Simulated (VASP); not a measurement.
```yaml
crystal:
  lattice:
    - [0.00000, 2.87497, 2.80015]
    - [2.83864, 0.00000, 2.80015]
    - [2.83864, 2.87497, 0.00000]
  atoms:
    - { symbol: Li, position: [0.25000, 0.25000, 0.25000] }
    - { symbol: Li, position: [0.75000, 0.75000, 0.75000] }
    - { symbol: S, position: [0.98476, 0.01524, 0.01524] }
```

The base run (VASP): PBE GGA, plane waves, VASP's PBE PAW potentials (set 64). Numerical set-up: 520 eV cut-off, 6×6×6 Γ-centred mesh, Gaussian smearing of 0.050 eV, potentials Li_sv S.

The base run took about 10 core-seconds. The timings are rough (shared machines, no repeats); factors under 2 mean little.

Pressures at a finite cut-off hold a Pulay part. Here it is small with the base potentials: the pressure stays at 0.72 GPa from 520 to 800 eV.

```csv
setting,cost over the base run,electronic steps,bands,pressure (GPa)
POTCAR Li S (PBE.64 set),within a factor of 2,12,8,0.92
base run,reference,13,10,0.72
"ENCUT = 800, POTCAR Li_sv S_h (PBE.64 set)",about 2 times,13,10,0.71
ENCUT = 800,about 2 times,13,10,0.72
```

Left out are runs that failed, have no time on record or changed the cell.

The compound is Li2S in the antifluorite structure. The cell was not relaxed at this level, it is distorted from the ideal structure.
